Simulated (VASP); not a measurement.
Input:

```xyz
4
Lattice="1.8384 -3.1842 0.0000 1.8384 3.1842 0.0000 0.0000 0.0000 11.7327" Properties=species:S:1:pos:R:3 pbc="T T T"
La     0.0000     0.0000     5.8664
La     0.0000     0.0000     0.0000
La     1.8384     1.0614     2.9332
La     1.8384    -1.0614     8.7996
```

Method: PBE GGA with D3 dispersion (zero damping), VASP's PBE PAW potentials (set 64) (plane waves; VASP). Numerical set-up: 520 eV cut-off, 11×11×3 Γ-centred mesh, tetrahedra with Blöchl corrections, potentials La.

The cores are frozen, which limits the accuracy of field gradients.

Give the principal components of the electric field gradient (V/Å²) and the asymmetry η at each nucleus.

```json
[
 {"atom": "La1", "Vxx": "-15.3", "Vyy": "-15.3", "Vzz": "30.5", "η": "0.00"},
 {"atom": "La2", "Vxx": "-15.3", "Vyy": "-15.3", "Vzz": "30.5", "η": "0.00"},
 {"atom": "La3", "Vxx": "-21.7", "Vyy": "-21.7", "Vzz": "43.4", "η": "0.00"},
 {"atom": "La4", "Vxx": "-21.7", "Vyy": "-21.7", "Vzz": "43.4", "η": "0.00"}
]
```

The compound is La in the dhcp structure. It was relaxed first, which changed the volume by -8 %.
